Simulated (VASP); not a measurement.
Output of a VASP run:

**OSZICAR**
```
       N       E                     dE             d eps       ncg     rms          rms(c)
DAV:   1    -0.122115300314E+03   -0.12212E+03   -0.27278E-05   612   0.894E-03    0.110E-02
RMM:   2    -0.122115300624E+03   -0.31017E-06   -0.23877E-06   409   0.242E-03    0.426E-03
RMM:   3    -0.122115300765E+03   -0.14153E-06   -0.47853E-07   332   0.111E-03    0.250E-03
RMM:   4    -0.122115300742E+03    0.23385E-07   -0.11497E-07   232   0.622E-04
   1 F= -.12211530E+03 E0= -.12211530E+03  d E =-.958441E-12
```

**OUTCAR**
```
------------------------ aborting loop because EDIFF is reached ----------------------------------------
  FORCE on cell =-STRESS in cart. coord.  units (eV):
  Direction    XX          YY          ZZ          XY          YZ          ZX
  --------------------------------------------------------------------------------------
  Total        4.2463988      4.2463979      1.1110549      0.0000000      0.0000000     -0.0000000
  in kB        4.5778576      4.5778566      1.1977799      0.0000000      0.0000000     -0.0000000
  external PRESSURE =       3.4511647 kB  Pullay stress =       0.0000000 kB
  volume of cell :     1486.17
      direct lattice vectors                 reciprocal lattice vectors
    13.282903965  0.000000000  0.000000000     0.075284742  0.043465671  0.000000000
    -6.641451982 11.503331022  0.000000000     0.000000000  0.086931342  0.000000000
     0.000000000  0.000000000  9.726406798     0.000000000  0.000000000  0.102812891
  FREE ENERGIE OF THE ION-ELECTRON SYSTEM (eV)
  ---------------------------------------------------
  free  energy   TOTEN  =      -122.1153007420 eV

  energy  without entropy=     -122.1153007420  energy(sigma->0) =     -122.11530074

 total charge

# of ion       s       p       d       tot
------------------------------------------
    1        0.801   0.322   9.345  10.467
    2        0.801   0.322   9.345  10.467
    3        0.801   0.322   9.345  10.467
    4        0.801   0.322   9.345  10.467
    5        0.801   0.322   9.345  10.467
    6        0.801   0.322   9.345  10.467
    7        0.801   0.322   9.345  10.467
    8        0.801   0.322   9.345  10.467
    9        0.801   0.322   9.345  10.467
   10        0.801   0.322   9.345  10.467
   11        0.801   0.322   9.345  10.467
   12        0.801   0.322   9.345  10.467
   13        0.801   0.322   9.345  10.467
   14        0.801   0.322   9.345  10.467
   15        0.801   0.322   9.345  10.467
   16        0.801   0.322   9.345  10.467
   17        0.801   0.322   9.345  10.467
   18        0.801   0.322   9.345  10.467
   19        0.801   0.322   9.345  10.467
   20        0.801   0.322   9.345  10.467
   21        0.801   0.322   9.345  10.467
   22        0.801   0.322   9.345  10.467
   23        0.801   0.322   9.345  10.467
   24        0.801   0.322   9.345  10.467
   25        0.801   0.322   9.345  10.467
   26        0.801   0.322   9.345  10.467
   27        0.801   0.322   9.345  10.467
   28        1.353   2.308   0.000   3.660
   29        1.353   2.308   0.000   3.660
   30        1.353   2.308   0.000   3.660
   31        1.353   2.308   0.000   3.660
   32        1.353   2.308   0.000   3.660
   33        1.353   2.308   0.000   3.660
   34        1.353   2.308   0.000   3.660
   35        1.353   2.308   0.000   3.660
   36        1.353   2.308   0.000   3.660
   37        1.353   2.308   0.000   3.660
   38        1.353   2.308   0.000   3.660
   39        1.353   2.308   0.000   3.660
   40        1.353   2.308   0.000   3.660
   41        1.353   2.308   0.000   3.660
   42        1.353   2.308   0.000   3.660
   43        1.353   2.308   0.000   3.660
   44        1.353   2.308   0.000   3.660
   45        1.353   2.308   0.000   3.660
   46        1.353   2.308   0.000   3.660
   47        1.353   2.308   0.000   3.660
   48        1.353   2.308   0.000   3.660
...
```
(Selected blocks of OUTCAR.)

### POSCAR
```
Hg27S27
1
   13.2829039653     0.0000000000     0.0000000000
   -6.6414519825    11.5033310223     0.0000000000
    0.0000000000     0.0000000000     9.7264067983
Hg S
27 27
Direct
  0.0804570339   1.0000000000   0.6666670000
  0.0000000000   0.0804570339   0.3333330000
  0.2528769661   0.2528769661   1.0000000000
  0.0804570339   0.3333330000   0.6666670000
  0.0000000000   0.4137900339   0.3333330000
  0.2528769661   0.5862099661   0.0000000000
  0.0804570339   0.6666670000   0.6666670000
  0.0000000000   0.7471230339   0.3333330000
  0.2528769661   0.9195429661   1.0000000000
  0.4137900339   1.0000000000   0.6666670000
  0.3333330000   0.0804570339   0.3333330000
  0.5862099661   0.2528769661   0.0000000000
  0.4137900339   0.3333330000   0.6666670000
  0.3333330000   0.4137900339   0.3333330000
  0.5862099661   0.5862099661   1.0000000000
  0.4137900339   0.6666670000   0.6666670000
  0.3333330000   0.7471230339   0.3333330000
  0.5862099661   0.9195429661   1.0000000000
  0.7471230339   1.0000000000   0.6666670000
  0.6666670000   0.0804570339   0.3333330000
  0.9195429661   0.2528769661   1.0000000000
  0.7471230339   0.3333330000   0.6666670000
  0.6666670000   0.4137900339   0.3333330000
  0.9195429661   0.5862099661   0.0000000000
  0.7471230339   0.6666670000   0.6666670000
  0.6666670000   0.7471230339   0.3333330000
  0.9195429661   0.9195429661   0.0000000000
  0.1810477283   1.0000000000   0.1666670000
  0.0000000000   0.1810477283   0.8333330000
  0.1522852717   0.1522852717   0.5000000000
  0.1810477283   0.3333330000   0.1666670000
  0.0000000000   0.5143817283   0.8333330000
  0.1522852717   0.4856182717   0.5000000000
  0.1810477283   0.6666670000   0.1666670000
  0.0000000000   0.8477147283   0.8333330000
  0.1522852717   0.8189522717   0.5000000000
  0.5143817283   1.0000000000   0.1666670000
  0.3333330000   0.1810477283   0.8333330000
  0.4856182717   0.1522852717   0.5000000000
  0.5143817283   0.3333330000   0.1666670000
  0.3333330000   0.5143817283   0.8333330000
  0.4856182717   0.4856182717   0.5000000000
  0.5143817283   0.6666670000   0.1666670000
  0.3333330000   0.8477147283   0.8333330000
  0.4856182717   0.8189522717   0.5000000000
  0.8477147283   1.0000000000   0.1666670000
  0.6666670000   0.1810477283   0.8333330000
  0.8189522717   0.1522852717   0.5000000000
  0.8477147283   0.3333330000   0.1666670000
  0.6666670000   0.5143817283   0.8333330000
  0.8189522717   0.4856182717   0.5000000000
  0.8477147283   0.6666670000   0.1666670000
  0.6666670000   0.8477147283   0.8333330000
  0.8189522717   0.8189522717   0.5000000000
```

Task: Reconstruct the remaining input files.

Result: Several could match; the one computed here: the input of the run itself, PBE GGA, plane waves, VASP's PBE PAW potentials (set 64).

File KPOINTS:
```
kpoints
0
gamma
 1 1 1
```

### INCAR
```
! general
SYSTEM   =  Hg27S27
PREC     =  Normal
ENCUT    =  400   ! plane-wave cut-off (eV)
LREAL    =  Auto
LASPH    =  .True.
SYMPREC  =  1E-4

! electronic loop
EDIFF    =  1E-6
NELM     =  100
NELMIN   =  4
ALGO     =  Fast   ! Davidson, then RMM-DIIS
LMAXMIX  =  6

! smearing
ISMEAR   =  0   ! Gaussian
SIGMA    =  0.05   ! width (eV)

! functional
GGA      =  PE   ! PBE

! output
LWAVE    =  .False.
LCHARG   =  .False.
LORBIT   =  11   ! lm-projected
LVHAR    =  .True.
```

POTCAR, in this order: Hg S (PBE.64 set). Program: vasp_gam. Read from the step before: WAVECAR.

The supercell is sampled at Γ alone, which is coarse: total energies, pressure and levels can be off, energies of defects by several tenths of an eV.

The cell is a supercell, built from a database entry that may be metastable or hypothetical.
